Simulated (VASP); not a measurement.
GaF: band structure with PBE

Crystal: GaF.

```
Ga F
1.0
     0.00000    2.57696    2.57696
     2.57696    0.00000    2.57696
     2.57696    2.57696    0.00000
Ga F
1 1
Direct
  0.25000 0.25000 0.25000
  0.00000 0.00000 0.00000
```

The cell was built by a generator and needn't be a form met in nature.

```json
{
 "Program": "VASP 6.6.1",
 "Task": "band structure",
 "Functional": "PBE",
 "Potentials or basis": "VASP PAW PBE potentials, release 64 (Ga, F)",
 "Cutoff": "500 eV",
 "k mesh": "9 × 9 × 9",
 "Occupations": "fermi-dirac, width 0.05 eV",
 "Spin": "no spin polarisation",
 "Further INCAR settings": "ALGO = Normal; EDIFF = 1e-07"
}
```

| Property | Result |
| --- | --- |
| Band gap on the k mesh | 0.98 eV, direct |
| Band gap along the path | 0.76 eV, direct |

Levels at the corners of the path, in eV from the valence-band top:
```
point  band 3  band 4  band 5  band 6  band 7  band 8
    Γ   -5.64   -5.64   -5.40    6.67    6.67    6.67
    X   -6.26   -6.26    0.00    0.76    6.25    6.25
    X   -6.26   -6.26    0.00    0.76    6.25    6.25
    W   -6.54   -6.39   -0.01    2.10    4.03    4.95
    W   -6.54   -6.39   -0.01    2.10    4.03    4.95
    K   -6.63   -6.13   -0.15    1.71    4.03    6.36
    K   -6.63   -6.13   -0.15    1.71    4.03    6.36
    Γ   -5.64   -5.64   -5.40    6.67    6.67    6.67
    Γ   -5.64   -5.64   -5.40    6.67    6.67    6.67
    L   -5.86   -5.86   -1.64    1.67    6.53    6.53
    L   -5.86   -5.86   -1.64    1.67    6.53    6.53
    U   -6.63   -6.13   -0.15    1.71    4.03    6.36
    U   -6.63   -6.13   -0.15    1.71    4.03    6.36
    W   -6.54   -6.39   -0.01    2.10    4.03    4.95
    W   -6.54   -6.39   -0.01    2.10    4.03    4.95
    L   -5.86   -5.86   -1.64    1.67    6.53    6.53
    L   -5.86   -5.86   -1.64    1.67    6.53    6.53
    K   -6.63   -6.13   -0.15    1.71    4.03    6.36
    U   -6.63   -6.13   -0.15    1.71    4.03    6.36
    X   -6.26   -6.26    0.00    0.76    6.25    6.25
```

Run time: 14 s on 1 thread of Intel(R) Xeon(R) 6975P-C (Granite Rapids) (shared host), peak memory 0.18 GiB.

Caveat: the log is that of the step along the path at fixed density, whose energy, stress, charges and moments have no meaning; the mesh misses the band edges, which the band path finds closer together. Expect the measured gap to be larger: semilocal functionals such as PBE lack the derivative discontinuity.
